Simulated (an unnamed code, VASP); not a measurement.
# Cross-check of MoSe2 (2H-MoSe2 monolayer) between VASP and the unnamed code

Wanted: the spread between two codes on one cell, functional and k mesh.

Main program and level: unnamed code; plane waves, with VASP 6.6.1 beside it; single point at r2SCAN.

## Step 1: Starting point

The cell holds 3 atoms: 2 Se and 1 Mo. Its edges and angles: a = 3.317 Å, b = 3.317 Å, c = 21.531 Å, α = 90.0°, β = 90.0°, γ = 120.0°. Vacuum lies along c.

As a file:

```xyz
3
Lattice="3.3166 0.0000 0.0000 -1.6583 2.8722 0.0000 0.0000 0.0000 21.5311" Properties=species:S:1:pos:R:3
Se    0.0000    1.9148    9.1103
Se    0.0000    1.9148   12.4207
Mo    0.0000    0.0000   10.7655
```

## Step 2: VASP: single point, r2SCAN

With cell and atoms fixed, the geometry can't cause a difference; cores, projectors, grids and the points listed under the comparison can.

Lines of VASP's logs that name or quote its potential files are left out.

The input, INCAR:

```
SYSTEM = MoSe2
PREC = Normal
ENCUT = 300
EDIFF = 1E-06
NELM = 120
ISMEAR = -1
SIGMA = 0.05
LREAL = .FALSE.
ALGO = Normal
METAGGA = R2SCAN
LASPH = .TRUE.
NBANDS = 22
LORBIT = 11
LWAVE = .FALSE.
LCHARG = .TRUE.
IDIPOL = 3
LDIPOL = .TRUE.
DIPOL = 0.5 0.5 0.5
LVHAR = .TRUE.
LVACPOTAV = .TRUE.
LELF = .TRUE.
NEDOS = 1500
```

The input, POSCAR:

```
MoSe2
1.0
    3.3165526044      0.0000000000      0.0000000000
   -1.6582763022      2.8722188084      0.0000000000
    0.0000000000      0.0000000000     21.5310636736
Se Mo
2 1
Direct
    0.3333333333      0.6666666667      0.4231247493
    0.3333333333      0.6666666667      0.5768752507
    0.0000000000      0.0000000000      0.5000000000
```

The input, KPOINTS:

```
Automatic mesh
0
Gamma
12 12 1
0 0 0
```

The projector-augmented-wave data sets are Se and Mo (PBE family, release 64).

Started as:

```bash
> mpirun -np 2 vasp_std
```

Numbers of over 12 decimals in the logs are rounded to 6 here.

What it wrote:

```text
[banner, memory and clock lines left out]
running    2 mpi-ranks, on    1 nodes
 distrk:  each k-point on    2 cores,    1 groups
 distr:  one band on    1 cores,    2 groups

 POSCAR found type information on POSCAR SeMo
 POSCAR found :  2 types and       3 ions
|                                                                             |
|               ----> ADVICE to this user running VASP <----                  |
|                                                                             |
|     You enforced a specific xc type in the INCAR file but a different       |
|     [... a line on the potential file left out ...]
|     I HOPE YOU KNOW WHAT YOU ARE DOING!                                     |
|                                                                             |

 LDA part: xc-table for (None), standard interpolation
 POSCAR, INCAR and KPOINTS ok, starting setup
 FFT: planning ... GRIDC
 FFT: planning ... GRID_SOFT
 FFT: planning ... GRID
 WAVECAR not read
 entering main loop
       N       E                     dE             d eps       ncg     rms          rms(c)
DAV:   1     0.517728171712E+02    0.51773E+02   -0.43933E+03   836   0.388E+02
DAV:   2    -0.511848389409E+02   -0.10296E+03   -0.96116E+02  1114   0.114E+02
DAV:   3    -0.603683582827E+02   -0.91835E+01   -0.90689E+01  1042   0.380E+01
DAV:   4    -0.605006696450E+02   -0.13231E+00   -0.13225E+00  1014   0.546E+00
DAV:   5    -0.605022907568E+02   -0.16211E-02   -0.16210E-02  1058   0.552E-01    0.203E+01
DAV:   6    -0.573793783818E+02    0.31229E+01   -0.41327E+00  1004   0.121E+01    0.609E+00
DAV:   7    -0.571522876058E+02    0.22709E+00   -0.28630E+00   958   0.109E+01    0.702E+00
DAV:   8    -0.568670016610E+02    0.28529E+00   -0.33551E-01   984   0.411E+00    0.628E-01
DAV:   9    -0.568877347765E+02   -0.20733E-01   -0.57564E-02  1046   0.124E+00    0.322E-01
DAV:  10    -0.568882809029E+02   -0.54613E-03   -0.10517E-03   934   0.171E-01    0.162E-01
DAV:  11    -0.568891983928E+02   -0.91749E-03   -0.81963E-04   964   0.139E-01    0.480E-02
DAV:  12    -0.568901569094E+02   -0.95852E-03   -0.40708E-04   896   0.880E-02    0.216E-02
DAV:  13    -0.568908859787E+02   -0.72907E-03   -0.23637E-04   918   0.657E-02    0.228E-02
DAV:  14    -0.568914775339E+02   -0.59156E-03   -0.70652E-05   904   0.377E-02    0.921E-03
DAV:  15    -0.568916971890E+02   -0.21966E-03   -0.24863E-05   950   0.231E-02    0.774E-03
DAV:  16    -0.568919082674E+02   -0.21108E-03   -0.21166E-05   988   0.232E-02    0.407E-03
DAV:  17    -0.568919383405E+02   -0.30073E-04   -0.28420E-06  1020   0.918E-03    0.322E-03
DAV:  18    -0.568919491845E+02   -0.10844E-04   -0.10710E-06   916   0.687E-03    0.897E-04
DAV:  19    -0.568919494994E+02   -0.31491E-06   -0.81604E-07   812   0.614E-03
|                                                                             |
|           W    W    AA    RRRRR   N    N  II  N    N   GGGG   !!!           |
|           W    W   A  A   R    R  NN   N  II  NN   N  G    G  !!!           |
|           W    W  A    A  R    R  N N  N  II  N N  N  G       !!!           |
|           W WW W  AAAAAA  RRRRR   N  N N  II  N  N N  G  GGG   !            |
|           WW  WW  A    A  R   R   N   NN  II  N   NN  G    G                |
|           W    W  A    A  R    R  N    N  II  N    N   GGGG   !!!           |
|                                                                             |
|     Did not find any points to average over, which means that no vacuum     |
|     field-free region was found. Please increase the size of  your cell     |
|     in the dimension of the dipole correction to obtain accurate            |
|     workfunction values.                                                    |
|                                                                             |

   1 F= -.56891949E+02 E0= -.56891949E+02  d E =-.134439E-07
```

From OUTCAR (step 2):

```text
ion  position               nearest neighbor table
   1  0.333  0.667  0.423-   3 2.53   3 2.53   3 2.53
   2  0.333  0.667  0.577-   3 2.53   3 2.53   3 2.53
   3  0.000  0.000  0.500-   1 2.53   2 2.53   1 2.53   2 2.53   1 2.53   2 2.53

  LATTYP: Found a hexagonal cell.
 ALAT       =     3.3165526044
 C/A-ratio  =     6.4920012561

 Subroutine GETGRP returns: Found 12 space group operations
 (whereof 12 operations were pure point group operations)

The static configuration has the point symmetry D_3h.

 Found     19 irreducible k-points:

   k-points           NKPTS =     19   k-points in BZ     NKDIM =     19   number of bands    NBANDS=     22

   dimension x,y,z NGX =    14 NGY =   14 NGZ =   96
   dimension x,y,z NGXF=    28 NGYF=   28 NGZF=  192

   ENCUT  =  300.0 eV  22.05 Ry    4.70 a.u.   4.68  4.68 30.41*2*pi/ulx,y,z

   NELECT =      18.0000    total number of electrons

 k-points in reciprocal lattice and weights: Automatic mesh
   0.00000000  0.00000000  0.00000000       0.007
   0.08333333  0.00000000  0.00000000       0.042
   0.16666667  0.00000000  0.00000000       0.042
   0.25000000  0.00000000  0.00000000       0.042
   0.33333333  0.00000000  0.00000000       0.042
   0.41666667  0.00000000  0.00000000       0.042
   0.50000000  0.00000000  0.00000000       0.021
   0.08333333  0.08333333  0.00000000       0.042
   0.16666667  0.08333333  0.00000000       0.083
[...]
0.33333333  0.25000000  0.00000000       0.083
   0.33333333  0.33333333  0.00000000       0.014

 dipolmoment           0.000000      0.000000      0.000000 electrons x Angstroem

 average (electrostatic) potential at core
       1 -64.9793       2 -64.9793       3 -50.4651

 E-fermi :  -1.8726

 k-point     1 :       0.0000    0.0000    0.0000
  band No.  band energies     occupation
    ...
      5      -4.9564      2.00000
      6      -4.5049      2.00000
      7      -3.9168      2.00000
      8      -3.9167      2.00000
      9      -2.8424      2.00000
     10       0.3808      0.00000
     11       0.3808      0.00000
     12       0.6164      0.00000
     13       0.6165      0.00000
     14       2.6846      0.00000
    ...

 k-point     2 :       0.0833    0.0000    0.0000
  band No.  band energies     occupation
    ...
      5      -4.8590      2.00000
      6      -4.8520      2.00000
      7      -4.0765      2.00000
      8      -3.7223      2.00000
      9      -2.8812      2.00000
     10       0.1373      0.00000
     11       0.2314      0.00000
     12       0.4693      0.00000
     13       0.5284      0.00000
     14       2.8662      0.00000
    ...

 k-point     3 :       0.1667    0.0000    0.0000
  band No.  band energies     occupation
    ...
      5      -5.4431      2.00000
      6      -4.5863      2.00000
      7      -4.4583      2.00000
      8      -3.7059      2.00000
      9      -3.0654      2.00000
     10      -0.3623      0.00000
     11      -0.0962      0.00000
     12       0.1187      0.00000
     13       0.8619      0.00000
     14       3.2648      0.00000
    ...

  Total       -0.0468125     -0.0468125     -0.0892285      0.0000000      0.0000000      0.0000000
  in kB       -0.3656807     -0.3656807     -0.6970184      0.0000000      0.0000000      0.0000000
  external PRESSURE =      -0.4761266 kB  Pullay stress =       0.0000000 kB

  energy-cutoff  :      300.00
  volume of cell :      205.10
      direct lattice vectors                 reciprocal lattice vectors
     3.316552604  0.000000000  0.000000000     0.301517907  0.174081445  0.000000000
    -1.658276302  2.872218808  0.000000000     0.000000000  0.348162890  0.000000000
     0.000000000  0.000000000 21.531063674     0.000000000  0.000000000  0.046444524

 POSITION                                       TOTAL-FORCE (eV/Angst)
 -----------------------------------------------------------------------------------
     -0.00000      1.91481      9.11033         0.000000      0.000000      0.007368
     -0.00000      1.91481     12.42074        -0.000000     -0.000000     -0.007368
      0.00000      0.00000     10.76553        -0.000000      0.000000     -0.000000
 -----------------------------------------------------------------------------------
    total drift:                               -0.000005      0.000003     -0.000000

  FREE ENERGIE OF THE ION-ELECTRON SYSTEM (eV)
  ---------------------------------------------------
  free  energy   TOTEN  =       -56.8919494994 eV

  energy  without entropy=      -56.8919494860  energy(sigma->0) =      -56.89194949

 vacuum level on the upper side and lower side of the slab         2.934         2.934

 total charge
# of ion       s       p       d       tot
------------------------------------------
    1        1.477   2.370   0.061   3.908
    2        1.477   2.370   0.061   3.908
    3        0.384   0.523   4.388   5.295
--------------------------------------------------
tot          3.337   5.264   4.510  13.111

[... 3 further parts left out ...]
```

This run has no spin polarisation, although Mo can carry a moment. The data set Mo keeps the semicore shell frozen, which is cheaper and a little less accurate.

## Step 3: unnamed code: single point, r2SCAN

The unnamed code runs on its default PAW (the set named soft_2) files.

The same cell, functional, mesh and smearing now go to the unnamed code, which takes its cutoff from its data sets.

The input, input.yaml:

```yaml
crystal:
  lattice:
    - [3.3165526044, 0.0, 0.0]
    - [-1.6582763022, 2.8722188084, 0.0]
    - [0.0, 0.0, 21.5310636736]
  atoms:
    - { symbol: Se, position: [0.3333333333, 0.6666666667, 0.4231247493] }
    - { symbol: Se, position: [0.3333333333, 0.6666666667, 0.5768752507] }
    - { symbol: Mo, position: [0.0, 0.0, 0.5] }
hamiltonian:
  xc: r2scan
  pseudopotentials: { kind: paw }
kpoints:
  mp_grid: { grid: [12, 12, 1] }
scf:
  occupations: { method: fermi_dirac, width: 0.05 }
  n_extra_bands: 4
efield:
  axis: 3
  dipole_correction: true
  ramp_width: 0.04
output:
  forces: true
  eigenvalues: true
  write_density: true
  write_potential: true
  elf: true
  volumetric_format: npy
```

Started as:

```bash
> dft run input.yaml --threads 2 --pin off --max-ram 4608MiB --backend cpu --events-out ev --progress --plain --runs-dir out
```

What it wrote:

```text
scf.n_extra_bands = 4 over 23 filled bands (N_el = 46.0): the run solves 27 bands
Engine: dft, aarch64-unknown-linux-gnu
Pseudopotentials: kind: paw
Pseudopotential: Se, paw, valence charge 16, recommended cutoff 500 eV (meta_gga), Se.paw
Pseudopotential: Mo, paw, valence charge 14, recommended cutoff 500 eV (meta_gga), Mo.paw
Functional definition: r2SCAN
  parameter k0 = 0.174
  parameter k1 = 0.065
  parameter a1 = 4.9479
  exchange = r2scan_x(k0 = k0, k1 = k1, a1 = a1)
  correlation = r2scan_c
Crystal: 3 atoms, lattice volume = 205.102 Å³
Basis set: ecut = 500 eV, 5119 PW (Γ), exchange–correlation on 100×100×640 points (64 copies of the dense FFT grid, shifted against one another)
Bands: 27, of which v1, the nominal top of the filled ones, is band 23 counted from 1 (22 counted from 0)
Symmetry: 6 space group operations
k-points: 19 of 144 (time reversal used)
Non-local potential: Se, projectors of the file, l = 0: 2, l = 1: 2, l = 2: 3, l = 3: 1
Non-local potential: Mo, projectors of the file, l = 0: 3, l = 1: 2, l = 2: 2, l = 3: 1
PAW form: soft (Blöchl's): semilocal exchange-correlation on the pseudo side does not see the compensation charge
PAW frozen core: Se, regenerated for the run's functional (the file was generated under x = pbe(κ = 0.804, μ = 0.219515), c = pbe(β = 0.066725))
PAW frozen core: Mo, regenerated for the run's functional (the file was generated under x = pbe(κ = 0.804, μ = 0.219515), c = pbe(β = 0.066725))
PAW one-centre angular grid: Se, 590 points (default); XC on 160 Gauss nodes
PAW one-centre angular grid: Mo, 590 points (default); XC on 160 Gauss nodes
Initial density: superposition of atomic densities (neutral atoms: chi_scale 0, normalization atom), corrected by the library's trained network
Initial wavefunctions: pseudopotential atomic-orbital guess
Functional: x = r2scan, c = r2scan; τ floored in thin density (d = 2e-4 eV/Å³)
SCF iter   1: F=—  HF=-15926.034069 eV  |F-HF|=—  |Δ(HF+E_count)|=         —  Δρ=6.68e-3  dr2=2.05e-1  dr2_τ=3.35e-2  ethr=1.77e-3  p=0.000 e·Å  D=4.31e-14 V/Å  ΔV_dip=-0.00 eV  dr2_dipole=2.22e-8  V_vac-E_F(+/−)=4.49/4.49 eV  ⟨swp⟩=9.1  Hψ=2443  notcnv=0
efield: sawtooth ramp at fractional position 0.9800 (placed from the atoms, in the widest stretch of the axis that holds none; the zero of the levels goes with the place), width 0.0400; the density the first Hamiltonian is built on has a dipole p = 0.000 e·Å; the dipole correction subtracts the counter field D = 4.31e-14 V/Å, which shifts the + side's vacuum level by -0.00 eV against the − side's; the planar-averaged density in the ramp window peaks in size at 6.8e-6 e/Å³
preconditioner: auto → none  [insulator: Δε(μ)=1.535 eV  Ē_g=8.174 eV  σ=0.050 eV  W_gap=1.00  n_scr=14 (ndim 8)  ℏωp=11.0 eV  f_vac=0.684  D(μ)=0.00/eV (n_scr^D=0)  ε∞_Penn≈2.8]
SCF iter   2: F=—  HF=-15926.212107 eV  |F-HF|=—  |Δ(HF+E_count)|=   1.78e-1  Δρ=1.38e-2  dr2=1.30e0  dr2_τ=7.05e-2  ethr=4.45e-4  p=-0.000 e·Å  D=-9.90e-5 V/Å  ΔV_dip=0.00 eV  dr2_dipole=4.64e-7  V_vac-E_F(+/−)=5.60/5.60 eV  ⟨swp⟩=3.9  Hψ=1238  notcnv=0  recentre
SCF iter   3: F=—  HF=-15926.045742 eV  |F-HF|=—  |Δ(HF+E_count)|=   1.66e-1  Δρ=2.63e-3  dr2=1.15e-2  dr2_τ=3.32e-4  ethr=4.45e-4  p=0.000 e·Å  D=1.04e-5 V/Å  ΔV_dip=-0.00 eV  dr2_dipole=2.38e-8  V_vac-E_F(+/−)=4.74/4.74 eV  ⟨swp⟩=3.0  Hψ=806  notcnv=0
SCF iter   4: F=—  HF=-15926.050093 eV  |F-HF|=—  |Δ(HF+E_count)|=   4.35e-3  Δρ=5.82e-4  dr2=8.32e-4  dr2_τ=7.22e-5  ethr=2.50e-5  p=-0.000 e·Å  D=-1.93e-4 V/Å  ΔV_dip=0.00 eV  dr2_dipole=3.11e-6  V_vac-E_F(+/−)=4.80/4.80 eV  ⟨swp⟩=2.3  Hψ=931  notcnv=0
SCF iter   5: F=—  HF=-15926.050429 eV  |F-HF|=—  |Δ(HF+E_count)|=   3.35e-4  Δρ=1.75e-4  dr2=3.63e-4  dr2_τ=4.12e-6  ethr=1.81e-6  p=0.001 e·Å  D=1.17e-3 V/Å  ΔV_dip=-0.03 eV  dr2_dipole=9.40e-5  V_vac-E_F(+/−)=4.78/4.81 eV  ⟨swp⟩=2.0  Hψ=674  notcnv=0
SCF iter   6: F=—  HF=-15926.050470 eV  |F-HF|=—  |Δ(HF+E_count)|=   4.15e-5  Δρ=1.62e-4  dr2=4.47e-4  dr2_τ=3.65e-6  ethr=7.89e-7  p=-0.002 e·Å  D=-1.34e-3 V/Å  ΔV_dip=0.03 eV  dr2_dipole=1.19e-4  V_vac-E_F(+/−)=4.81/4.78 eV  ⟨swp⟩=2.0  Hψ=620  notcnv=0
SCF iter   7: F=—  HF=-15926.050439 eV  |F-HF|=—  |Δ(HF+E_count)|=   3.13e-5  Δρ=6.45e-5  dr2=3.66e-5  dr2_τ=2.15e-7  ethr=7.89e-7  p=-0.000 e·Å  D=-3.72e-4 V/Å  ΔV_dip=0.01 eV  dr2_dipole=9.24e-6  V_vac-E_F(+/−)=4.80/4.79 eV  ⟨swp⟩=2.0  Hψ=557  notcnv=0
SCF iter   8: F=—  HF=-15926.050470 eV  |F-HF|=—  |Δ(HF+E_count)|=   3.17e-5  Δρ=1.51e-5  dr2=5.75e-7  dr2_τ=2.52e-8  ethr=7.96e-8  p=-0.000 e·Å  D=-4.59e-5 V/Å  ΔV_dip=0.00 eV  dr2_dipole=1.17e-7  V_vac-E_F(+/−)=4.79/4.79 eV  ⟨swp⟩=2.0  Hψ=633  notcnv=0
SCF iter   9: F=-15926.050471 eV  HF=-15926.050471 eV  |F-HF|=4.43e-9  |Δ(HF+E_count)|=   4.44e-7  Δρ=3.62e-6  dr2=3.31e-8  dr2_τ=2.74e-9  ethr=2.17e-10  p=-0.000 e·Å  D=-6.41e-7 V/Å  ΔV_dip=0.00 eV  dr2_dipole=3.72e-9  V_vac-E_F(+/−)=4.79/4.79 eV  ⟨swp⟩=13.4  Hψ=4391  notcnv=0
SCF 1 converged in 9 iterations: F = -15926.050471 eV  dr2 = 3.31e-8
  Residual-converged pass: ⟨swp⟩=1.0  Hψ=589  notcnv=0  max |occ|·‖R‖ = 7.0e-9 eV (tolerance 1.0e-8 eV)  dr2=3.31e-8  dr2_τ=2.74e-9  dr2_onsite=1.47e-9  max |Δocc| = 3.1e-17
  greatest PAW one-centre occupation: 1.000 electrons in one spin orbital (limit 2), on the Se atom at site 1 (counted from 0), in its partial waves of l = 2
WARN: The output density's exchange-correlation potential varies sharply where the density is thin. Do not read a vacuum level from v_tot or v_xc, or from such a field of the output density. On a cell that repeats whose density bears no net charge and no dipole along the vacuum's axis use v_es (v_loc + v_h of the components); under efield.dipole_correction with no amplitude use v_es + v_field, which holds any externa [...]
SCF converged after 9 iterations
Free energy (F): -15926.050471 eV
Harris-Foulkes:  -15926.050471 eV  (|F-HF|=4.43e-9)
Internal energy: -15926.050471 eV  (E = F + TS)
E sigma→0 (E₀):  -15926.050471 eV
Entropy (-TS):   -0.000000 eV (-0.000 meV/atom)
Fermi energy:    0.351560 eV
Dipole field:    D = 0.000080 V/Å  (p = 0.000091 e·Å, saw-weighted, corrected)
Work function:   Φ+ = 4.7922 eV   Φ− = 4.7939 eV
Levels:          The Fermi level and band energies are counted from a zero that moves with the ramp; work functions are not
--- Per-component energies (eV) ---
  E_band       = -1418.197150
  E_kinetic    = 678.240699
  E_local      = -47603.307557  (includes V_loc(G=0)·N_el)
  E_nonlocal   = -1047.560310
  E_hartree    = 23363.251887
  E_xc         = -375.503835
  E_vxc        = -468.375052  (∫ρ·V_xc dr)
  E_paw        = -7067.513189  (= ΣΔE_a)
  E_vpaw       = 268.809988  (= ΣTr[D̂ρ^β])
  E_aug_tail   = -0.000412  (compensation charges beyond the density's cutoff)
  E_vtau       = 27.492260  (kinetic-family band-sum trace: ∫τ·v_τ [+ j·A + Jᵃ·Aᵃ] dr)
  E_efield     = 0.000000  (sawtooth field / dipole correction)
  E_vefield    = 0.000000  (∫n·V_field dr)
  E_ewald      = 16130.092991
  E_core_change = -3.750744  (= ΣΔE_core)
  E_smearing   = -0.000000  (= −TS)
  E_closure    = 0.000000  (closes the sum)
  Σ components = -15926.050471   (vs F -15926.050471, Δ=0.00e0)
--- Forces (eV/Å), atoms counted from 1 ---
  atom   1  Se     0.00000000     0.00000000     0.01826754
  atom   2  Se     0.00000000     0.00000000    -0.01828430
  atom   3  Mo    -0.00000000     0.00000000     0.00001924
  max |Σ_I F_I| component: 2.48e-6 eV/Å
--- Band table (eV; the first three rows and the last of 19) ---
  k-point 0: bands = [... 19 lower, -2.3054, -1.7003, -1.7003, -0.6112, 2.5800, 2.5800, 2.8295, 2.8295]
  k-point 1: bands = [... 19 lower, -2.6323, -1.8602, -1.5110, -0.6501, 2.3455, 2.4467, 2.6821, 2.7319]
  k-point 2: bands = [... 19 lower, -2.3627, -2.2416, -1.4991, -0.8349, 1.8580, 2.1284, 2.3329, 3.0758]
  k-point 18: bands = [... 19 lower, -3.9959, -3.4618, -2.6436, -0.4169, 1.1143, 2.4255, 2.8471, 4.2422]
```

Elapsed: 26 s, on 2 threads of Arm Neoverse N1, shared host; peak memory 0.85 GiB.

In the SCF lines HF is the Harris–Foulkes energy and dr2 the Hartree energy of the density residual, in eV; the loop may stop once dr2 is under the threshold and the program's other checks hold. Hψ counts applications of the Hamiltonian.

## Step 4: Comparison

Known differences besides the PAW data sets themselves: VASP keeps PBE cores, the unnamed code makes them for the functional; the data sets hold 46 valence electrons in the unnamed code (default PAW (the set named soft_2) files) and 18 in VASP; the cutoff is 500 eV in the unnamed code and 300 eV in VASP (PREC = Normal). Total energies have different zeros and are not compared.

Both answers:

```
              quantity  unnamed  VASP  difference
gap on the k mesh (eV)   1.531  1.524      +0.007
```

At this near-relaxed geometry the largest component of a force difference is 11 meV/Å.

## Step 5: What came out

```json
{
  "difference in gap on the k mesh (single point, r2SCAN)": "0.0067 eV"
}
```

In words: The difference in gap on the k mesh is 0.0067 eV (single point, r2SCAN), within the 0.08 eV picked in this series as the mark of a large difference. How closely two codes agree says nothing of how well the functional describes the real material.

[Lines on the potential files, build, host, timing and source positions are cut from VASP's logs without a mark.]

[Logs are printed without paths, hosts, clocks, repeated set-up lines and the standing remarks that a program may print on its own settings, such as how far it seeks lower states.]

[Hosts, paths, dates, database ids (printed as entryN), source tags and the programs' standing remarks are cut or masked in the printed files.]
